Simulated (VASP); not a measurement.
# ScGeCl5 (P4/mmm) in VASP: single point with PBE

Aim: the single point of ScGeCl5 with PBE.

Everything below comes from runs of VASP 6.6.1. Logs are shortened: lines on timing, memory, paths and dates and some standing lists are left out, and cuts for length are marked.

### Step 1. The cell of the first run

Symmetry: P4/mmm, No. 123, tetragonal system. Conventional cell: a = 4.599 Å, b = 4.599 Å, c = 7.077 Å, α = 90.00°, β = 90.00°, γ = 90.00°. Sc (site symmetry 4/mmm) has 12 Cl at 2.98 to 3.25 Å as nearest neighbours. Ge (site symmetry 4/mmm) is surrounded by 8 Cl at 2.83 Å. Around Cl (site symmetry 2mm) lie 2 Ge at 2.83 Å and 2 Sc at 2.98 Å and 2 Cl at 2.98 Å. Around Cl (site symmetry 4/mmm) lie 8 Cl at 2.98 Å and 4 Sc at 3.25 Å.

The cell was built by a generator and needn't be a form met in nature.

### Step 2. Single point, PBE (species swapped into the TlAsPt5 type (P4/mmm, No. 123))

The input, INCAR:

```
PREC = Accurate
ENCUT = 520
EDIFF = 1E-6
ISMEAR = 0
SIGMA = 0.01
LREAL = F
LASPH = T
NELM = 100
ALGO = Fast
ISIF = 2
LWAVE = F
LCHARG = F
GGA = PE
NBANDS = 39
```

The input, KPOINTS:

```
regular mesh
0
Gamma
  8 8 6
```

The input, POSCAR:

```
ScGeCl5
1.0
    4.5993998613      0.0000000000      0.0000000000
    0.0000000000      4.5993998613      0.0000000000
    0.0000000000      0.0000000000      7.0771205853
Sc Ge Cl
1 1 5
Direct
    0.5000000000      0.5000000000      0.0000000000
    0.0000000000      0.0000000000      0.5000000000
    0.0000000000      0.5000000000      0.2675302959
    0.0000000000      0.5000000000      0.7324697041
    0.5000000000      0.0000000000      0.2675302959
    0.5000000000      0.0000000000      0.7324697041
    0.0000000000      0.0000000000      0.0000000000
```

Potentials or basis: VASP PAW PBE potentials, release 64 (Sc_sv, Ge_d, Cl).

Launch:

```bash
> cat potpaw_PBE.64/Sc_sv/POTCAR potpaw_PBE.64/Ge_d/POTCAR potpaw_PBE.64/Cl/POTCAR > POTCAR
> mpirun -np 1 vasp_std > vasp.out
```

OUTCAR:

```text
PREC = Accurate
   ENCUT = 520
   EDIFF = 1E-6
   ISMEAR = 0
   LREAL = F
   LASPH = T
   NELM = 100
   ISIF = 2
   GGA = PE

 ion  position               nearest neighbor table
   1  0.500  0.500  0.000-   3 2.98   4 2.98   5 2.98   6 2.98   5 2.98   6 2.98   3 2.98   4 2.98

   2  0.000  0.000  0.500-
   3  0.000  0.500  0.268-   1 2.98   1 2.98
   4  0.000  0.500  0.732-   1 2.98   1 2.98
   5  0.500  0.000  0.268-   1 2.98   1 2.98
   6  0.500  0.000  0.732-   1 2.98   1 2.98
   7  0.000  0.000  0.000-

  LATTYP: Found a simple tetragonal cell.
 ALAT       =     4.5993998613
 C/A-ratio  =     1.5387052221

  Lattice vectors:

 A1 = (   4.5993998613,   0.0000000000,   0.0000000000)
 A2 = (   0.0000000000,   4.5993998613,   0.0000000000)
 A3 = (   0.0000000000,   0.0000000000,   7.0771205853)

Analysis of symmetry for initial positions (statically):
=====================================================================
 Subroutine PRICEL returns:
 Original cell was already a primitive cell.

 Routine SETGRP: Setting up the symmetry group for a
 simple tetragonal supercell.

 Subroutine GETGRP returns: Found 16 space group operations
 (whereof 16 operations were pure point group operations)
 out of a pool of 16 trial point group operations.

The static configuration has the point symmetry D_4h.

Analysis of symmetry for dynamics (positions and initial velocities):
=====================================================================
 Subroutine PRICEL returns:
 Original cell was already a primitive cell.

 Routine SETGRP: Setting up the symmetry group for a
 simple tetragonal supercell.

 Subroutine GETGRP returns: Found 16 space group operations
 (whereof 16 operations were pure point group operations)
 out of a pool of 16 trial point group operations.

The dynamic configuration has the point symmetry D_4h.

 Subroutine INISYM returns: Found 16 space group operations
 (whereof 16 operations are pure point group operations),
 and found     1 'primitive' translations

----------------------------------------------------------------------------------------

                                     Primitive cell

  volume of cell :     149.7128

  direct lattice vectors                    reciprocal lattice vectors
     4.599399861  0.000000000  0.000000000     0.217419670  0.000000000  0.000000000
     0.000000000  4.599399861  0.000000000     0.000000000  0.217419670  0.000000000
     0.000000000  0.000000000  7.077120585     0.000000000  0.000000000  0.141300404
[... 101 lines left out ...]
   ISYM   =      2    0-nonsym 1-usesym 2-fastsym
   POTIM  = 0.5000    time-step for ionic-motion
   TEBEG  =    0.0;   TEEND  =   0.0 temperature during run
   PSTRESS=    0.0 pullay stress
   NELECT =      60.0000    total number of electrons
   NUPDOWN=      -1.0000    fix difference up-down
   EMIN   =  10.00;   EMAX   =-10.00  energy-range for DOS
   EFERMI =   0.00;   METHOD = LEGACY
   ISMEAR =     0;   SIGMA  =   0.01  broadening in eV -4-tet -1-fermi 0-gaus
   EFERMI_NEDOS =   21; number of points for ismear=-14 and -15
   IALGO  =     68    algorithm
   IMIX   =      4    mixing-type and parameters
     AMIX     =   0.40;   BMIX     =  1.00
     AMIX_MAG =   1.60;   BMIX_MAG =  1.00
  volume/ion in A,a.u.               =      21.39       144.33
  Fermi-wavevector in a.u.,A,eV,Ry     =   1.206995  2.280891 19.821482  1.456838
  Thomas-Fermi vector in A             =   2.342646
   LORBIT       =      0    0 simple, 1 ext, 2 COOP (PROOUT), +10 PAW based schemes
   GGA     = PE    functional components
   LHFCALC =     F    Hartree Fock is set to
   AEXX    =    0.0000 exact exchange contribution
   IVDW    =     0    specifies the selected vdW correction
   LEPSILON=     F    determine dielectric tensor
   LRPA    =     F    only Hartree local field effects (RPA)
 non-spin polarized calculation
 RMM-DIIS sequential band-by-band and
 Gauss-broadening in eV      SIGMA  =   0.01
  energy-cutoff  :      520.00
  volume of cell :      149.71
 maximum number of plane-waves:      4054
 NGX is ok and might be reduce to    36
   NGX = 17   NGY = 17   NGZ = 27

 number of electron      60.0000005 magnetization

 Free energy of the ion-electron system (eV)
  ---------------------------------------------------
  ext. energy  EPLUGINS =         0.00000000
  ---------------------------------------------------
  free energy    TOTEN  =       -26.41135187 eV

  energy without entropy =      -26.41135187  energy(sigma->0) =      -26.41135187

 E-fermi :   4.1483     XC(G=0):  -9.5842

 val. band max:        3.9384931953   @ k =   0.5000   0.5000   0.5000
 cond. band min:       4.1875556766   @ k =   0.0000   0.0000   0.5000
 fundamental gap:      0.2490624813
 Fermi energy:         4.1483270811

 k-point     1 :       0.0000    0.0000    0.0000
  band No.  band energies     occupation
      1     -48.1325      2.00000
      2     -26.6467      2.00000
      3     -26.6103      2.00000
      4     -26.6103      2.00000
      5     -21.0485      2.00000
      6     -21.0472      2.00000
[... 997 lines left out ...]
     38       7.5314      0.00000
     39       8.4520      0.00000

 [... further k-points ...]

------------------------ aborting loop because EDIFF is reached ----------------------------------------

  FORCE on cell =-STRESS in cart. coord.  units (eV):
  Direction    XX          YY          ZZ          XY          YZ          ZX
  --------------------------------------------------------------------------------------
  -------------------------------------------------------------------------------------
  Total       -0.0424000     -0.0424000     -0.0475293      0.0000000      0.0000000      0.0000000
  in kB       -0.4537510     -0.4537510     -0.5086433      0.0000000      0.0000000      0.0000000
  external PRESSURE =      -0.4720484 kB  Pullay stress =       0.0000000 kB

 VOLUME and BASIS-vectors are now :
 -----------------------------------------------------------------------------
  energy-cutoff  :      520.00
  volume of cell :      149.71
      direct lattice vectors                 reciprocal lattice vectors
     4.599399861  0.000000000  0.000000000     0.217419670  0.000000000  0.000000000
     0.000000000  4.599399861  0.000000000     0.000000000  0.217419670  0.000000000
     0.000000000  0.000000000  7.077120585     0.000000000  0.000000000  0.141300404

 POSITION                                       TOTAL-FORCE (eV/Angst)
 -----------------------------------------------------------------------------------
      2.29970      2.29970      0.00000         0.000000     -0.000000      0.000000
      0.00000      0.00000      3.53856         0.000000     -0.000000      0.000000
      0.00000      2.29970      1.89334        -0.000000      0.000000     -0.000564
      0.00000      2.29970      5.18378        -0.000000     -0.000000      0.000564
      2.29970      0.00000      1.89334        -0.000000      0.000000     -0.000564
      2.29970      0.00000      5.18378         0.000000     -0.000000      0.000564
      0.00000      0.00000      0.00000         0.000000     -0.000000      0.000000
 -----------------------------------------------------------------------------------
    total drift:                                0.000000      0.000000      0.000000

  FREE ENERGIE OF THE ION-ELECTRON SYSTEM (eV)
  ---------------------------------------------------
  free  energy   TOTEN  =       -26.4113518747 eV

  energy  without entropy=      -26.4113518747  energy(sigma->0) =      -26.41135187
```

Run time: 7.5 min. Hardware: 1 thread of Intel Xeon Platinum 8488C (Sapphire Rapids), shared host; peak memory 0.45 GiB.

What came out:

```
Free energy            : -26.4114 eV
Pressure               : 0.0 GPa
Band gap on the k mesh : 0.25 eV, indirect (least direct gap 0.44 eV)
```
